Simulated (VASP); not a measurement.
# AlC3H9: single point with PBE+D3(BJ)

AlC3H9, in a box:

```
CELL_PARAMETERS angstrom
15.28199 0.00000 0.00000
0.00000 15.78199 0.00000
0.00000 0.00000 16.28199
ATOMIC_POSITIONS crystal
Al 0.50300 0.50420 0.49950
C 0.55090 0.41980 0.57620
C 0.39860 0.56910 0.53170
C 0.55670 0.52320 0.39130
H 0.60750 0.38540 0.55130
H 0.57150 0.44960 0.63420
H 0.50090 0.37260 0.59310
H 0.38850 0.62610 0.49410
H 0.33940 0.52970 0.52480
H 0.40050 0.58850 0.59650
H 0.51170 0.50390 0.34180
H 0.61800 0.48810 0.38250
H 0.57040 0.59080 0.38070
```

```yaml
Program: VASP 6.6.1
Task: single point
Functional: PBE
Dispersion: D3(BJ)
Potentials_or_basis: VASP PAW PBE potentials, release 64 (Al, C, H)
Cutoff: 400 eV
k_mesh: 1 × 1 × 1
Occupations: gaussian, width 0.005 eV
Spin: no spin polarisation
```

```yaml
Largest_force: 0.095 eV/Å
Gap_between_the_frontier_levels: 5.07 eV
Dispersion_energy_per_atom: -0.016 eV
```

Forces in eV/Å, atoms in the order of the input:
```
Al   0.016  0.012  0.020
C   -0.041  0.021 -0.072
C    0.028 -0.058 -0.069
C   -0.055 -0.008  0.049
H    0.039 -0.031 -0.012
H    0.023  0.041  0.062
H   -0.029 -0.033  0.011
H   -0.008  0.047 -0.029
H   -0.030 -0.021 -0.004
H    0.011  0.025  0.090
H   -0.038 -0.017 -0.037
H    0.072 -0.044 -0.009
H    0.010  0.066  0.000
```

Levels at points of the mesh, in eV from the valence-band top:
| k point | band 8 | band 9 | band 10 | band 11 | band 12 | band 13 | band 14 | band 15 | band 16 | band 17 |
| --- | --- | --- | --- | --- | --- | --- | --- | --- | --- | --- |
| (0.00, 0.00, 0.00) | -2.86 | -2.72 | -2.62 | -0.01 | 0.00 | 5.07 | 5.34 | 6.23 | 6.26 | 6.38 |

It took 81 s on 4 MPI ranks on Intel(R) Xeon(R) 6975P-C (Granite Rapids), with other jobs on the host, peak memory 0.75 GiB a rank.

 As with any semilocal functional, this PBE gap is likely too small.
